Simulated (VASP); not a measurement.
Method: r2SCAN meta-GGA, VASP's PBE PAW potentials (set 64) (plane waves; VASP 6.6.1).

VASP ran on this input.

### POSCAR
```
CdS
5.8735060
  0.0000000000   0.5000000235   0.5000000235
  0.5000000235   0.0000000000   0.5000000235
  0.5000000235   0.5000000235   0.0000000000
Cd S
1 1
Cartesian
 -0.0340512123   0.0000000000   0.0000000000
  0.2500000118   0.2500000118   0.2500000118
```

INCAR:
```
ALGO = Normal
EDIFF = 1E-7
ENCUT = 480
ISIF = 2
ISMEAR = 0
LASPH = T
LCHARG = F
LMAXMIX = 4
LMIXTAU = T
LREAL = F
LWAVE = F
METAGGA = R2SCAN
NELM = 100
PREC = Accurate
SIGMA = 0.05
SYSTEM = CdS
```

KPOINTS:
```
Regular mesh
0
gamma
 8 8 8
0 0 0
```

POTCAR, in this order: Cd S (PBE.64 set). Program: vasp_std.

What VASP printed:

### OSZICAR
```
       N       E                     dE             d eps       ncg     rms          rms(c)
DAV:   1     0.799352988089E+02    0.79935E+02   -0.87395E+03  2478   0.120E+03
DAV:   2    -0.301009901476E+02   -0.11004E+03   -0.10545E+03  2890   0.294E+02
DAV:   3    -0.347621898804E+02   -0.46612E+01   -0.46480E+01  2970   0.637E+01
DAV:   4    -0.347951789922E+02   -0.32989E-01   -0.32984E-01  2815   0.535E+00
DAV:   5    -0.347956435427E+02   -0.46455E-03   -0.46455E-03  2970   0.611E-01    0.817E+00
DAV:   6    -0.294028398879E+02    0.53928E+01   -0.41968E+00  2475   0.342E+01    0.971E+00
DAV:   7    -0.295112164765E+02   -0.10838E+00   -0.50271E-01  2480   0.921E+00    0.546E+00
DAV:   8    -0.294031223232E+02    0.10809E+00   -0.41046E-01  2470   0.599E+00    0.129E+00
DAV:   9    -0.295444663846E+02   -0.14134E+00   -0.22827E-01  2480   0.450E+00    0.735E-01
DAV:  10    -0.295843933319E+02   -0.39927E-01   -0.20011E-02  2520   0.133E+00    0.332E-01
DAV:  11    -0.295857183175E+02   -0.13250E-02   -0.77121E-03  2570   0.101E+00    0.200E-01
DAV:  12    -0.295874470296E+02   -0.17287E-02   -0.16730E-03  2560   0.418E-01    0.157E-01
DAV:  13    -0.295881111735E+02   -0.66414E-03   -0.12344E-03  2480   0.414E-01    0.318E-02
DAV:  14    -0.295883321994E+02   -0.22103E-03   -0.64643E-05  2755   0.776E-02    0.670E-03
DAV:  15    -0.295883550751E+02   -0.22876E-04   -0.11751E-05  2735   0.344E-02    0.539E-03
DAV:  16    -0.295883589703E+02   -0.38952E-05   -0.48625E-06  2550   0.244E-02    0.428E-03
DAV:  17    -0.295883607420E+02   -0.17717E-05   -0.10903E-06  2585   0.117E-02    0.199E-03
DAV:  18    -0.295883608813E+02   -0.13929E-06   -0.21309E-07  2253   0.641E-03    0.813E-04
DAV:  19    -0.295883608870E+02   -0.56486E-08   -0.92663E-08  1795   0.314E-03
   1 F= -.29588361E+02 E0= -.29588361E+02  d E =-.387708E-15
```

File OUTCAR:
```
------------------------ aborting loop because EDIFF is reached ----------------------------------------
  FORCE on cell =-STRESS in cart. coord.  units (eV):
  Direction    XX          YY          ZZ          XY          YZ          ZX
  --------------------------------------------------------------------------------------
  Total        0.1660843      0.5469704      0.5469704      0.0000000     -1.3317950      0.0000000
  in kB        5.2529937     17.2998393     17.2998393      0.0000000    -42.1226467      0.0000000
  external PRESSURE =      13.2842241 kB  Pullay stress =       0.0000000 kB
  volume of cell :       50.66
      direct lattice vectors                 reciprocal lattice vectors
     0.000000000  2.936753138  2.936753138    -0.170256054  0.170256054  0.170256054
     2.936753138  0.000000000  2.936753138     0.170256054 -0.170256054  0.170256054
     2.936753138  2.936753138  0.000000000     0.170256054  0.170256054 -0.170256054
 POSITION                                       TOTAL-FORCE (eV/Angst)
 -----------------------------------------------------------------------------------
      5.67351      2.93675      2.93675         0.956506      0.000000      0.000000
      1.46838      1.46838      1.46838        -0.956506      0.000000      0.000000
 -----------------------------------------------------------------------------------
    total drift:                               -0.000771     -0.000002     -0.000002
  FREE ENERGIE OF THE ION-ELECTRON SYSTEM (eV)
  ---------------------------------------------------
  free  energy   TOTEN  =       -29.5883608870 eV

  energy  without entropy=      -29.5883608870  energy(sigma->0) =      -29.58836089
```
(Selected blocks of OUTCAR.)

The compound is CdS in the zinc blende structure, a metastable form; wurtzite is the usual one. This cell was strained or had an atom moved on purpose.
